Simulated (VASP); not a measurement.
Level of theory: LDA (Ceperley-Alder, Perdew-Zunger), VASP's LDA PAW potentials (set 64) (plane waves; VASP).

Input for VASP

File POSCAR:
```
Tl
1
    1.5706979491    -2.7205289127     0.0000000000
    1.5706979491     2.7205289127    -0.0000000000
   -0.0000000000     0.0000000000     5.0218917264
Tl
2
Direct
  0.3333330000   0.6666670000   0.2500000000
  0.6666670000   0.3333330000   0.7500000000
```

KPOINTS:
```
kpoints
0
G
 13 13 7
```

### INCAR
```
# general
SYSTEM  = Tl
PREC    = Accurate
ENCUT   = 500
LREAL   = .FALSE.
LASPH   = .TRUE.

# electronic loop
EDIFF   = 1E-6
NELM    = 100
ALGO    = Normal
LMAXMIX = 4

# smearing
ISMEAR  = 1
SIGMA   = 0.1

# ions
IBRION  = 2
NSW     = 40
ISIF    = 3
EDIFFG  = -0.02
PSTRESS = 200

# output
LWAVE   = .FALSE.
LCHARG  = .FALSE.
```

POTCAR, in this order: Tl_d (LDA.64 set). Program: vasp_std.

Unless said otherwise, spin-orbit coupling is left out, though it shifts the bands of the heavy elements here.

Problem. Predict the energy per atom (σ→0, without the pressure–volume term) and band gap (on the k-mesh).

Solution. 
The energy per atom (σ→0) comes out as -255.4 kJ/mol of atoms. The band gap (on the k-mesh) is none (metal, semimetal or under 0.01 eV).

**OSZICAR**
```
...
DAV:   4    -0.542080259638E+01   -0.93129E-02   -0.93127E-02  3282   0.238E+00
DAV:   5    -0.542088429474E+01   -0.81698E-04   -0.81699E-04  3312   0.240E-01    0.825E+00
DAV:   6    -0.531897920560E+01    0.10191E+00   -0.15926E-01  3048   0.401E+00    0.529E+00
DAV:   7    -0.529649346534E+01    0.22486E-01   -0.96170E-02  3047   0.307E+00    0.773E-01
DAV:   8    -0.529349692465E+01    0.29965E-02   -0.15606E-02  2990   0.117E+00    0.681E-02
DAV:   9    -0.529350636412E+01   -0.94395E-05   -0.90717E-05  3409   0.875E-02    0.125E-02
DAV:  10    -0.529350603493E+01    0.32919E-06   -0.78104E-06  3082   0.285E-02
   1 F= 0.64001325E-01 E0= 0.64331997E-01  d E =0.640013E-01
```

F and E0 in the last line include the pressure–volume term, unlike the energy per atom above. The crystal is Tl in the hcp structure. It was relaxed first under an external pressure of 20 GPa.
